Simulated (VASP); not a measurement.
Calculation: r2SCAN meta-GGA, VASP's PBE PAW potentials (set 64) (plane waves; VASP). Each cell was relaxed at this level, without spin-orbit coupling.

Problem. Which of these comes out without a gap?
A. Na2S, Fm-3m (225)
B. CdSe, P6_3mc (186)
C. Y, P6_3/mmc (194)
D. LiH, Fm-3m (225)

Solution. C, Y, P6_3/mmc (194). The others have gaps of 1.10 eV (CdSe, P6_3mc (186)), 3.15 eV (Na2S, Fm-3m (225)), 3.58 eV (LiH, Fm-3m (225)).
